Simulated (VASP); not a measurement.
# Pd in VASP: single point with LDA

Aim: the single point of Pd with LDA.

All numbers are computed with VASP 6.6.1; they aren't measurements. Logs are shortened: lines on timing, memory, paths and dates and some standing lists are left out, and cuts for length are marked.

## Step 1: The cell of the first run

The cell holds a slab with vacuum, 1 atom: a = 2.524 Å, b = 2.524 Å, c = 14.000 Å, α = 90.00°, β = 90.00°, γ = 120.00°.

## Step 2: Single point, LDA, collinear spin

Contents of INCAR:

```
SYSTEM = Pd
PREC = Accurate ; ENCUT = 520
EDIFF = 1E-6 ; ISMEAR = -1
SIGMA = 0.05 ; LREAL = .FALSE.
LASPH = .TRUE. ; NELM = 150
ALGO = Normal ; ISIF = 2
LWAVE = .FALSE. ; LCHARG = .TRUE.
ISPIN = 2 ; MAGMOM = 0.18
LORBIT = 11 ; LMAXMIX = 4
LELF = .TRUE. ; LVHAR = .TRUE.
NBANDS = 15
```

Contents of KPOINTS:

```
Automatic mesh
0
G
  10 10 1
  0 0 0
```

Contents of POSCAR:

```
Pd
1.0
    2.5237021300      0.0000000000      0.0000000000
   -1.2618510700      2.1855900400      0.0000000000
    0.0000000000      0.0000000000     14.0000000000
Pd
1
Direct
    0.0000000000      0.0000000000      0.5000000000
```

Potentials or basis: VASP PAW LDA potentials, release 64 (Pd).

The run is started by

```
$ cat potpaw_LDA.64/Pd/POTCAR > POTCAR
$ mpirun -np 1 vasp_std > vasp.out
```

OUTCAR:

```text
SYSTEM = Pd
   PREC = Accurate
   ENCUT = 520
   EDIFF = 1E-6
   ISMEAR = -1
   LREAL = .FALSE.
   LASPH = .TRUE.
   NELM = 150
   ISIF = 2
   ISPIN = 2
   LORBIT = 11

 ion  position               nearest neighbor table
   1  0.000  0.000  0.500-

  LATTYP: Found a hexagonal cell.
 ALAT       =     2.5237021300
 C/A-ratio  =     5.5474058660

  Lattice vectors:

 A1 = (   2.5237021300,   0.0000000000,   0.0000000000)
 A2 = (  -1.2618510700,   2.1855900400,   0.0000000000)
 A3 = (   0.0000000000,   0.0000000000,  14.0000000000)

Analysis of symmetry for initial positions (statically):
=====================================================================
 Subroutine PRICEL returns:
 Original cell was already a primitive cell.

 Routine SETGRP: Setting up the symmetry group for a
 hexagonal supercell.

 Subroutine GETGRP returns: Found 24 space group operations
 (whereof 24 operations were pure point group operations)
 out of a pool of 24 trial point group operations.

The static configuration has the point symmetry D_6h.

Analysis of symmetry for dynamics (positions and initial velocities):
=====================================================================
 Subroutine PRICEL returns:
 Original cell was already a primitive cell.

 Routine SETGRP: Setting up the symmetry group for a
 hexagonal supercell.

 Subroutine GETGRP returns: Found 24 space group operations
 (whereof 24 operations were pure point group operations)
 out of a pool of 24 trial point group operations.

The dynamic configuration has the point symmetry D_6h.

Analysis of structural, dynamic, and magnetic symmetry:
=====================================================================
 Subroutine PRICEL returns:
 Original cell was already a primitive cell.

 Routine SETGRP: Setting up the symmetry group for a
 hexagonal supercell.

 Subroutine GETGRP returns: Found 24 space group operations
 (whereof 24 operations were pure point group operations)
 out of a pool of 24 trial point group operations.

The overall configuration has the point symmetry D_6h.

 Subroutine INISYM returns: Found 24 space group operations
 (whereof 24 operations are pure point group operations),
 and found     1 'primitive' translations

----------------------------------------------------------------------------------------

                                     Primitive cell

  volume of cell :      77.2209

  direct lattice vectors                    reciprocal lattice vectors
     2.523702130  0.000000000  0.000000000     0.396243276  0.228771175  0.000000000
    -1.261851070  2.185590040  0.000000000     0.000000000  0.457542349  0.000000000
     0.000000000  0.000000000 14.000000000     0.000000000  0.000000000  0.071428571

  length of vectors
     2.523702130  2.523702032 14.000000000     0.457542331  0.457542349  0.071428571

  position of ions in fractional coordinates (direct lattice)
     0.000000000  0.000000000  0.500000000

  ion indices of the primitive-cell ions
   primitive index   ion index
                 1           1

----------------------------------------------------------------------------------------

 KPOINTS: Automatic mesh

Automatic generation of k-mesh.
 Grid dimensions read from file:
 generate k-points for:   10   10    1

 Generating k-lattice:

  Cartesian coordinates                     Fractional coordinates (reciprocal lattice)
     0.039624328  0.022877118  0.000000000     0.100000000  0.000000000  0.000000000
     0.000000000  0.045754235  0.000000000     0.000000000  0.100000000  0.000000000
     0.000000000  0.000000000  0.071428571     0.000000000  0.000000000  1.000000000

  Length of vectors
     0.045754233  0.045754235  0.071428571

  Shift w.r.t. Gamma in fractional coordinates (k-lattice)
     0.000000000  0.000000000  0.000000000

 Subroutine IBZKPT returns following result:
 ===========================================

 Found     14 irreducible k-points:

 Following reciprocal coordinates:
            Coordinates               Weight
  0.000000  0.000000  0.000000      1.000000
  0.100000  0.000000  0.000000      6.000000
  0.200000  0.000000  0.000000      6.000000
  0.300000  0.000000  0.000000      6.000000
  0.400000  0.000000  0.000000      6.000000
  0.500000  0.000000  0.000000      3.000000
  0.100000  0.100000  0.000000      6.000000
  0.200000  0.100000  0.000000     12.000000
  0.300000  0.100000  0.000000     12.000000
  0.400000  0.100000  0.000000     12.000000
  0.200000  0.200000  0.000000      6.000000
  0.300000  0.200000  0.000000     12.000000
  0.400000  0.200000  0.000000      6.000000
  0.300000  0.300000  0.000000      6.000000
   k-points           NKPTS =     14   k-points in BZ     NKDIM =     14   number of bands    NBANDS=     15
   number of dos      NEDOS =    301   number of ions     NIONS =      1
   total plane-waves  NPLWV =  43200
   dimension x,y,z NGX =    20 NGY =   20 NGZ =  108
   dimension x,y,z NGXF=    40 NGYF=   40 NGZF=  216
   ions per type =               1
   NGX,Y,Z   is equivalent  to a cutoff of  13.17, 13.17, 12.82 a.u.
   NGXF,Y,Z  is equivalent  to a cutoff of  26.35, 26.35, 25.65 a.u.
 SYSTEM =  Pd
   PREC   = accura    normal or accurate (medium, high low for compatibility)
   ISTART =      0    job   : 0-new  1-cont  2-samecut
   ICHARG =      2    charge: 1-file 2-atom 10-const
   ISPIN  =      2    spin polarized calculation?
   LNONCOLLINEAR =      F non collinear calculations
   LSORBIT =      F    spin-orbit coupling
   LASPH  =      T    aspherical Exc in radial PAW
   ENCUT  =  520.0 eV  38.22 Ry    6.18 a.u.   4.69  4.69 26.03*2*pi/ulx,y,z
   NELM   =    150;   NELMIN=  2; NELMDL= -5     # of ELM steps
   EDIFF  = 0.1E-05   stopping-criterion for ELM
   LREAL  =      F    real-space projection
   EDIFFG = 0.1E-04   stopping-criterion for IOM
   NSW    =      0    number of steps for IOM
   IBRION =     -1    ionic relax: 0-MD 1-quasi-New 2-CG
   NFREE  =      0    steps in history (QN), initial steepest desc. (CG)
   ISIF   =      2    stress and relaxation
   ISYM   =      2    0-nonsym 1-usesym 2-fastsym
   POTIM  = 0.5000    time-step for ionic-motion
   TEBEG  =    0.0;   TEEND  =   0.0 temperature during run
   PSTRESS=    0.0 pullay stress
   NELECT =      10.0000    total number of electrons
   NUPDOWN=      -1.0000    fix difference up-down
   EMIN   =  10.00;   EMAX   =-10.00  energy-range for DOS
   EFERMI =   0.00;   METHOD = LEGACY
   ISMEAR =    -1;   SIGMA  =   0.05  broadening in eV -4-tet -1-fermi 0-gaus
   EFERMI_NEDOS =   21; number of points for ismear=-14 and -15
   IALGO  =     38    algorithm
   IMIX   =      4    mixing-type and parameters
     AMIX     =   0.40;   BMIX     =  1.00
     AMIX_MAG =   1.60;   BMIX_MAG =  1.00
  volume/ion in A,a.u.               =      77.22       521.11
  Fermi-wavevector in a.u.,A,eV,Ry     =   0.828253  1.565172  9.333647  0.686004
  Thomas-Fermi vector in A             =   1.940598
   LORBIT       =     11    0 simple, 1 ext, 2 COOP (PROOUT), +10 PAW based schemes
   GGA     = CA    functional components
   LHFCALC =     F    Hartree Fock is set to
   AEXX    =    0.0000 exact exchange contribution
   IVDW    =     0    specifies the selected vdW correction
   LEPSILON=     F    determine dielectric tensor
   LRPA    =     F    only Hartree local field effects (RPA)
 spin polarized calculation
  energy-cutoff  :      520.00
  volume of cell :       77.22
 maximum number of plane-waves:      2105
 NGX is ok and might be reduce to    20
   NGX =  9   NGY =  9   NGZ = 53

 number of electron      10.0000002 magnetization       0.0006328

 Free energy of the ion-electron system (eV)
  ---------------------------------------------------
  ext. energy  EPLUGINS =         0.00000000
  ---------------------------------------------------
  free energy    TOTEN  =        -5.08770153 eV

  energy without entropy =       -5.06458891  energy(sigma->0) =       -5.07614522

 E-fermi :  -3.5401     XC(G=0):  -3.6517

 val. band max:       -3.5574569862   @ k =   0.1000   0.1000   0.0000
 cond. band min:      -3.4082967195   @ k =   0.4000   0.1000   0.0000
 fundamental gap:      0.1491602667
 Fermi energy:        -3.5401097651

 spin component 1

 k-point     1 :       0.0000    0.0000    0.0000
  band No.  band energies     occupation
      1      -9.2687      1.00000
      2      -6.2765      1.00000
      3      -6.2765      1.00000
      4      -5.3295      1.00000
      5      -3.3242      0.01315
      6      -3.3242      0.01315
      7      -1.6173      0.00000
      8       2.6988      0.00000
      9       3.6688      0.00000
     10       4.2902      0.00000
     11       7.0195      0.00000
     12       8.0479      0.00000
     13      12.0495      0.00000
     14      13.5222      0.00000
[... 220 lines left out ...]
      1      -6.8824      1.00000
      2      -6.2462      1.00000
      3      -5.8674      1.00000
      4      -5.5179      1.00000
      5      -3.9324      0.99961
      6       4.5260      0.00000
      7       7.7626      0.00000
      8       8.0942      0.00000
      9       8.1168      0.00000
     10      11.0133      0.00000
     11      11.3024      0.00000
     12      11.8990      0.00000
     13      12.4690      0.00000
     14      12.6846      0.00000
     15      14.1428      0.00000
 Fermi energy:        -3.5401097651

 spin component 2

 k-point     1 :       0.0000    0.0000    0.0000
  band No.  band energies     occupation
      1      -9.2685      1.00000
      2      -6.2762      1.00000
      3      -6.2762      1.00000
      4      -5.3292      1.00000
      5      -3.3239      0.01307
      6      -3.3239      0.01307
      7      -1.6169      0.00000
      8       2.6986      0.00000
      9       3.6686      0.00000
     10       4.2896      0.00000
     11       7.0189      0.00000
     12       8.0477      0.00000
     13      12.0493      0.00000
     14      13.5217      0.00000
[... 221 lines left out ...]
      2      -6.2459      1.00000
      3      -5.8672      1.00000
      4      -5.5176      1.00000
      5      -3.9322      0.99961
      6       4.5264      0.00000
      7       7.7629      0.00000
      8       8.0946      0.00000
      9       8.1172      0.00000
     10      11.0132      0.00000
     11      11.3028      0.00000
     12      11.8995      0.00000
     13      12.4682      0.00000
     14      12.6844      0.00000
     15      14.1428      0.00000

------------------------ aborting loop because EDIFF is reached ----------------------------------------

  FORCE on cell =-STRESS in cart. coord.  units (eV):
  Direction    XX          YY          ZZ          XY          YZ          ZX
  --------------------------------------------------------------------------------------
  -------------------------------------------------------------------------------------
  Total        0.6931703      0.6931702     -0.0077875     -0.0000000      0.0000000     -0.0000000
  in kB       14.3818816     14.3818801     -0.1615753     -0.0000000      0.0000000     -0.0000000
  external PRESSURE =       9.5340622 kB  Pullay stress =       0.0000000 kB

 VOLUME and BASIS-vectors are now :
 -----------------------------------------------------------------------------
  energy-cutoff  :      520.00
  volume of cell :       77.22
      direct lattice vectors                 reciprocal lattice vectors
     2.523702130  0.000000000  0.000000000     0.396243276  0.228771175  0.000000000
    -1.261851070  2.185590040  0.000000000     0.000000000  0.457542349  0.000000000
     0.000000000  0.000000000 14.000000000     0.000000000  0.000000000  0.071428571

 POSITION                                       TOTAL-FORCE (eV/Angst)
 -----------------------------------------------------------------------------------
      0.00000      0.00000      7.00000         0.000000      0.000000      0.000000
 -----------------------------------------------------------------------------------
    total drift:                               -0.000000     -0.000000      0.000000

  FREE ENERGIE OF THE ION-ELECTRON SYSTEM (eV)
  ---------------------------------------------------
  free  energy   TOTEN  =        -5.0877015324 eV

  energy  without entropy=       -5.0645889131  energy(sigma->0) =       -5.07614522

 total charge

# of ion       s       p       d       tot
------------------------------------------
    1        0.605   0.407   8.488   9.500

 magnetization (x)

# of ion       s       p       d       tot
------------------------------------------
    1        0.000   0.000   0.000   0.000
```

Wall time 60 s (1 thread of Intel Xeon Platinum 8375C at 2.90GHz (Ice Lake), shared host); peak memory 0.18 GiB.

What came out:

```yaml
Free_energy: -5.0877 eV
Band_gap_on_the_k_mesh: zero (filled and empty bands overlap)
Net_moment: 0.00 μB per cell
Valence_electrons_inside_the_program's_atomic_spheres: Pd 9.50
```

Caveat: there is no dipole correction, which matters where the two faces differ.

The gap in the log of VASP goes by the Fermi energy; the results here count the filled bands.